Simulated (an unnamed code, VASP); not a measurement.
# Ti2CS2 (Ti2CS2 MXene monolayer): VASP beside the unnamed code

Wanted: the spread between two codes on one cell, functional and k mesh. The structure shown is the start of the unnamed-code relaxation below; VASP solves that cell, so the two are compared at the walk's first step.

Method: plane waves, with VASP 6.6.1 beside it; PBE with D3(BJ), in the unnamed code.

## Step 1: Starting point

The cell holds 5 atoms: 2 S, 2 Ti and 1 C. Cell: a = 3.100 Å, b = 3.100 Å, c = 42.808 Å, α = 90.0°, β = 90.0°, γ = 120.0°. Vacuum lies along c.

## Step 2: unnamed code: relaxation, PBE with D3(BJ)

The unnamed code runs on its default PAW (the set named soft_2) files.

The two programs are compared at the cell with which this relaxation starts, whose forces are those of its first step.

input.yaml

```yaml
crystal:
  lattice:
    - [3.10024, 0.0, 0.0]
    - [-1.55012, 2.6848865978, 0.0]
    - [0.0, 0.0, 42.8084920186]
  atoms:
    - { symbol: S, position: [0.3333333333, 0.6666666667, 0.4309892531] }
    - { symbol: Ti, position: [0.6666666667, 0.3333333333, 0.4714245457], spin: 1.0 }
    - { symbol: C, position: [0.0, 0.0, 0.5] }
    - { symbol: Ti, position: [0.3333333333, 0.6666666667, 0.5285754543], spin: 1.0 }
    - { symbol: S, position: [0.6666666667, 0.3333333333, 0.5690107469] }
  periodic: [true, true, false]
magnetization:
  spin_polarized: true
kpoints:
  mp_grid: { grid: [12, 12, 1] }
hamiltonian:
  xc: pbe
  dispersion: d3bj
scf:
  occupations: { method: fermi_dirac, width: 0.05 }
  convergence: { dr2_threshold: 1.0e-09 }
relax:
  f_tol: 0.004
  max_steps: 90
  cell: {}
output:
  write_potential: true
  write_density: true
  volumetric_format: npy
```

The run is started by

```bash
$ dft run input.yaml --threads 2 --pin off --max-ram 3072MiB --backend cpu --events-out ev --progress --plain --runs-dir out
```

Numbers of over 12 decimals in the logs are rounded to 6 here.

What it wrote:

```text
Warning: relax.cell: scf.convergence.dr2_threshold = 1e-9 eV is looser than the 1.97565894756e-10 eV advised for a relaxation that steers and ends on the stress (1e-10 eV for each atom of the cell: 5, times the square of relax.cell.stress_2d_tol = 0.05 N/m over 15.9 Å (the atoms' height at the walk's start and 5 Å past either face), 3.143e-2 GPa, over a crystal's default 0.05). What an SCF threshold leaves in a stress goes as its square root, and in the free energy as the threshold itself, and one threshold admits the most on a small cell: [figures from the program's tests cut] Set scf.convergence.dr2_threshold to 1.97565894756e-10 eV or tighter. [rest of the remark cut]
Engine: dft, aarch64-unknown-linux-gnu
Pseudopotentials: kind: paw
Pseudopotential: S, paw, valence charge 6, recommended cutoff 420 eV (normal), S.paw
Pseudopotential: Ti, paw, valence charge 12, recommended cutoff 420 eV (normal), Ti.paw
Pseudopotential: C, paw, valence charge 4, recommended cutoff 420 eV (normal), C.paw
Functional definition: PBE
  parameter kappa = 0.804
  parameter beta = 0.066725
  exchange = pbe_x(kappa = kappa, mu = beta*pi^2/3)
  correlation = pbe_c(beta = beta)
Crystal: 5 atoms, lattice volume = 356.329 Å³
Basis set: ecut = 420 eV, 6911 PW (Γ), exchange–correlation on 48×48×576 points (8 copies of the dense FFT grid, shifted against one another)
Bands: 26, of which v1, the nominal top of the filled ones, is band 20 counted from 1 (19 counted from 0)
Symmetry: 12 space group operations
Space group: P-3m1 (ITA 164), of the structure as read, at distance tolerance 7.1e-5 Å
Magnetic group: BNS 164.85 (UNI 1315), of the structure as read, at distance tolerance 7.1e-5 Å
k-points: 19 of 144
Non-local potential: S, projectors of the file, l = 0: 2, l = 1: 2, l = 2: 2
Non-local potential: Ti, projectors of the file, l = 0: 3, l = 1: 2, l = 2: 3, l = 3: 1
Non-local potential: C, projectors of the file, l = 0: 2, l = 1: 2, l = 2: 1
PAW form: soft (Blöchl's): semilocal exchange-correlation on the pseudo side does not see the compensation charge
PAW one-centre angular grid: S, 110 points (default); XC on 64 Gauss nodes
PAW one-centre angular grid: Ti, 590 points (default); XC on 64 Gauss nodes
PAW one-centre angular grid: C, 110 points (default); XC on 64 Gauss nodes
Initial density: superposition of atomic densities (neutral atoms: chi_scale 0, normalization atom)
Starting moments: Σ|m| = 2 μB on 2 of 5 sites
Initial wavefunctions: pseudopotential atomic-orbital guess
Functional: x = pbe(κ = 0.804, μ = 0.219515), c = pbe(β = 0.066725)
SCF iter   1: F=—  HF=-7065.098033 eV  |F-HF|=—  |Δ(HF+E_count)|=         —  Δρ=3.12e-2 (↑3.12e-2 ↓2.32e-2)  dr2=2.02e1  dr2_m=4.25e-1  M=0.766 μB ∫|m|=0.920 μB  β_m=0.30  ethr=3.10e-3  ⟨swp⟩=11.1  Hψ=6995  notcnv=0
Mixer restart at iter 1: flushing history
preconditioner: auto → LDOS  [metal: Δε(μ)=0.039 eV  Ē_g=7.936 eV  σ=0.050 eV  W_gap=0.19  n_scr=24 (ndim 8)  ℏωp=9.6 eV  f_vac=0.768  D(μ)=3.06/eV (n_scr^D=16)]
spin=Collinear: LDOS preconditioning applied to the charge; magnetization (m = ρ↑ − ρ↓) channel mixes plain (no charge-response kernel on spin).
SCF iter   2: F=—  HF=-7061.769459 eV  |F-HF|=—  |Δ(HF+E_count)|=    3.33e0  Δρ=1.80e-2 (↑1.80e-2 ↓1.20e-2)  dr2=4.91e0  dr2_m=2.59e-1  M=0.566 μB ∫|m|=0.778 μB  β_m=0.45  ethr=3.10e-3  ⟨swp⟩=4.3  Hψ=2621  notcnv=0  defer=30
SCF iter   3: F=—  HF=-7060.896003 eV  |F-HF|=—  |Δ(HF+E_count)|=   8.73e-1  Δρ=5.92e-3 (↑5.14e-3 ↓5.92e-3)  dr2=7.84e-2  dr2_m=6.63e-2  M=0.280 μB ∫|m|=0.525 μB  β_m=0.66  ethr=3.10e-3  ⟨swp⟩=3.6  Hψ=2393  notcnv=0  defer=31
SCF iter   4: F=—  HF=-7061.103736 eV  |F-HF|=—  |Δ(HF+E_count)|=         —  Δρ=5.02e-3 (↑5.02e-3 ↓1.66e-3)  dr2=1.15e-1  dr2_m=2.73e-2  M=0.024 μB ∫|m|=0.169 μB  β_m=0.66  ethr=1.96e-4  ⟨swp⟩=4.3  Hψ=2874  notcnv=0  defer=30
SCF iter   5: F=—  HF=-7061.082507 eV  |F-HF|=—  |Δ(HF+E_count)|=   2.12e-2  Δρ=8.26e-4 (↑6.13e-4 ↓8.26e-4)  dr2=2.82e-3  dr2_m=1.33e-3  M=-0.004 μB ∫|m|=0.080 μB  β_m=0.70  ethr=1.96e-4  ⟨swp⟩=3.8  Hψ=2379  notcnv=0  defer=30
SCF iter   6: F=—  HF=-7061.083234 eV  |F-HF|=—  |Δ(HF+E_count)|=   7.27e-4  Δρ=4.69e-4 (↑3.30e-4 ↓4.69e-4)  dr2=4.00e-4  dr2_m=4.70e-4  M=-0.005 μB ∫|m|=0.048 μB  β_m=0.78  ethr=7.04e-6  ⟨swp⟩=3.6  Hψ=2398  notcnv=0  defer=30
[...]
preconditioner: auto → Resta (q_TF=auto, 1.883 Å⁻¹)  ε∞=2.8  [insulator: Δε(μ)=0.200 eV  Ē_g=7.075 eV  σ=0.050 eV  W_gap=0.73  n_scr=24 (ndim 8)  ℏωp=9.5 eV  f_vac=0.782  D(μ)=0.63/eV (n_scr^D=6)  ε∞_Penn≈2.8  vacuum switching on, ρ_ref=3.6e-3 e/Å³]
spin=Collinear: Resta preconditioning applied to the charge; magnetization (m = ρ↑ − ρ↓) channel mixes plain (no charge-response kernel on spin).
SCF iter   2: F=—  HF=-7061.390705 eV  |F-HF|=—  |Δ(HF+E_count)|=   8.76e-4  Δρ=1.69e-5 (↑1.69e-5 ↓1.69e-5)  dr2=1.42e-6  dr2_m=1.12e-12  M=0.000 μB ∫|m|=0.000 μB  β_m=0.45  ethr=5.54e-9  ⟨swp⟩=3.4  Hψ=1998  notcnv=0
SCF iter   3: F=—  HF=-7061.390767 eV  |F-HF|=—  |Δ(HF+E_count)|=   6.13e-5  Δρ=1.29e-5 (↑1.29e-5 ↓1.29e-5)  dr2=4.60e-7  dr2_m=7.70e-13  M=0.000 μB ∫|m|=0.000 μB  β_m=0.46  ethr=3.54e-9  ⟨swp⟩=2.3  Hψ=1384  notcnv=0
SCF iter   4: F=—  HF=-7061.390874 eV  |F-HF|=—  |Δ(HF+E_count)|=   1.07e-4  Δρ=6.22e-6 (↑6.22e-6 ↓6.22e-6)  dr2=4.34e-8  dr2_m=2.87e-13  M=0.000 μB ∫|m|=0.000 μB  β_m=0.52  ethr=1.15e-9  ⟨swp⟩=3.0  Hψ=1608  notcnv=0
SCF iter   5: F=—  HF=-7061.390925 eV  |F-HF|=—  |Δ(HF+E_count)|=   5.09e-5  Δρ=1.37e-6 (↑1.37e-6 ↓1.37e-6)  dr2=3.41e-9  dr2_m=2.73e-13  M=0.000 μB ∫|m|=0.000 μB  β_m=0.72  ethr=1.08e-10  ⟨swp⟩=3.8  Hψ=2216  notcnv=0
SCF iter   6: F=—  HF=-7061.390931 eV  |F-HF|=—  |Δ(HF+E_count)|=   5.77e-6  Δρ=1.90e-7 (↑1.89e-7 ↓1.90e-7)  dr2=6.32e-10  dr2_m=2.86e-14  M=0.000 μB ∫|m|=0.000 μB  β_m=0.68  ethr=8.54e-12  ⟨swp⟩=4.0  Hψ=2318  notcnv=0
SCF iter   7: F=-7061.390931 eV  HF=-7061.390931 eV  |F-HF|=7.48e-9  |Δ(HF+E_count)|=   1.52e-7  Δρ=6.79e-8 (↑6.79e-8 ↓6.79e-8)  dr2=1.25e-10  dr2_m=5.96e-15  M=-0.000 μB ∫|m|=0.000 μB  ethr=1.58e-12  ⟨swp⟩=9.9  Hψ=7703  notcnv=0
the starting moments were not kept: the SCF closed with an absolute magnetisation of 1.4e-7 μB, where they sum to 2 μB in size (2 sites). That is at most 0.1 of that sum. Measured as dr2_m measures the in/out step, that magnetisation stands 2.2e-15 eV from none, at or under the dr2_threshold of 1.0e-9 eV: it is no larger than a step whose dr2_m would equal this threshold.
SCF 6 converged in 7 iterations: F = -7061.390931 eV  dr2 = 1.25e-10
relax step   6: F+E_penalty+E_count = -7061.39093083 eV  Δ(F+E_penalty+E_count) = -1.685e-3 eV  max|allowed force component| = 1.809e-3 eV/Å  Δτ_max = 0.0000 Å  P = +0.031 N/m  Ω = 370.518 Å³  fix = [c, alpha, beta]  reactions: c +0.000 N/m  stress off target by 3.15e-2 N/m on what of the cell is left free  SCF on the basis re-selected at this cell (its energy is not comparable with the rows above)  (7 SCF iters)
basis re-selected at this cell: Δ(F+E_penalty+E_count) = -1.685e-3 eV, ΔP = +0.028 N/m vs the last step (what re-selecting the basis moved, of the pressure what is left beyond the Pulay correction that the steps carried, after the strain that the cell walked since its last selection, with what the two solves' SCF thresholds leave and, on support functions, any second-order correction that the steps lacked; it is no m [...]
WARN: The input density's exchange-correlation potential varies sharply where the density is thin. Do not read a vacuum level from v_tot or v_xc, or from such a field of the output density. On a cell that repeats whose density bears no net charge and no dipole along the vacuum's axis use v_es (v_loc + v_h of the components); under efield.dipole_correction with no amplitude use v_es + v_field, which holds any external [...]
SCF converged after 7 iterations
Magnetization: -0.0000 μB (20.0000 up, 20.0000 down)
Absolute magnetization: 0.0000 μB (∫|ρ↑−ρ↓|, with the PAW one-centre terms)
Spin contamination: 0.0000 ħ² per cell (⟨S²⟩ above its minimum at these occupations)
Per-site moments (μB) at R_I (Å): [(1.3659903438522074e-8, 0.987511), (-2.227506342505568e-8, 0.902936), (3.6542782084018735e-8, 0.902936), (-2.2275063448474438e-8, 0.902936), (1.3659903517604599e-8, 0.987511)]
Free energy (F): -7061.390931 eV
Harris-Foulkes:  -7061.390931 eV  (|F-HF|=7.48e-9)
Internal energy: -7061.384949 eV  (E = F + TS)
E sigma→0 (E₀):  -7061.387940 eV
Entropy (-TS):   -0.005982 eV (-1.196 meV/atom)
Fermi energy:    -6.106999 eV
--- Per-component energies (eV) ---
  E_band       = -980.303523
  E_kinetic    = 849.735152
  E_local      = -145547.662427  (includes V_loc(G=0)·N_el)
  E_nonlocal   = 95.278782
  E_hartree    = 72229.788210
  E_xc         = -440.498087
  E_vxc        = -482.760540  (∫ρ·V_xc dr)
  E_paw        = -3392.498322  (= ΣΔE_a)
  E_vpaw       = -354.469654  (= ΣTr[D̂ρ^β])
  E_aug_tail   = 0.000274  (compensation charges beyond the density's cutoff)
  E_ewald      = 69146.215280
  E_disp       = -1.743811  (pairwise vdW)
  E_smearing   = -0.005982  (= −TS)
  E_closure    = -0.000000  (closes the sum)
  Σ components = -7061.390931   (vs F -7061.390931, Δ=0.00e0)
--- Forces (eV/Å), atoms counted from 1 ---
  atom   1  S     -0.00000000     0.00000000    -0.00180874
  atom   2  Ti     0.00000000    -0.00000000     0.00174273
  atom   3  C      0.00000000     0.00000000     0.00000000
  atom   4  Ti    -0.00000000     0.00000000    -0.00174273
  atom   5  S      0.00000000    -0.00000000     0.00180874
  max |Σ_I F_I| component: 2.17e-19 eV/Å
--- 2D stress c σ (N/m, compression-positive) ---
        0.031452       0.000000      -0.000000
        0.000000       0.031452      -0.000000
       -0.000000      -0.000000       0.000000
  P = ½ c Tr σ = 0.0315 N/m
--- Band table (eV; the first three rows and the last of 38) ---
  k-point 0 ↑: bands = [... 16 lower, -6.8123, -6.8123, -5.2204, -5.2204, -5.0643, -4.8708, -4.8708, -3.9903, ... 2 higher]
  k-point 1 ↑: bands = [... 16 lower, -6.8296, -6.5743, -5.9751, -5.6944, -5.1947, -4.5562, -4.5026, -3.9481, ... 2 higher]
  k-point 2 ↑: bands = [... 16 lower, -7.2615, -6.9300, -6.6290, -6.1752, -5.5187, -4.4236, -4.2946, -3.7610, ... 2 higher]
  k-point 18 ↓: bands = [... 16 lower, -8.9393, -8.3257, -8.2381, -8.2381, -4.1479, -3.9099, -3.9099, -3.1867, ... 2 higher]
  the weakly bound empty levels are not read free of the cell's end (no_gap_told)
--- Relaxed structure (5 steps of the walk, 5 accepted, 1 SCFs on fresh bases) ---
  F+E_penalty+E_count = -7061.39093083 eV   max|allowed force component| = 1.809e-3 eV/Å   (the final SCF, on the basis selected at the relaxed cell)
  cell:  # Å, volume = 370.5181 Å³
    - [3.161364, 0.0, 0]
    - [-1.580682, 2.737821, 0]
    - [0, 0, 42.8084920186]
  atoms:
    - { symbol: S, position: [0.333333, 0.666667, 0.435587] }
    - { symbol: Ti, position: [0.666667, 0.333333, 0.471774] }
    - { symbol: C, position: [0, 0, 0.500000] }
    - { symbol: Ti, position: [0.333333, 0.666667, 0.528226] }
    - { symbol: S, position: [0.666667, 0.333333, 0.564413] }
```

It took 1.7 min on 2 threads of Arm Neoverse V1, shared host; peak memory 0.81 GiB.

(Part 1 of 2 ends here.)

[Lines on the potential files, build, host, timing and source positions are cut from VASP's logs without a mark.]

[Logs are printed without paths, hosts, clocks, repeated set-up lines and the standing remarks that a program may print on its own settings, such as how far it seeks lower states.]

[Hosts, paths, dates, database ids (printed as entryN), source tags and the programs' standing remarks are cut or masked in the printed files.]

[VASP runs that did not converge can be left out without a line of their own.]
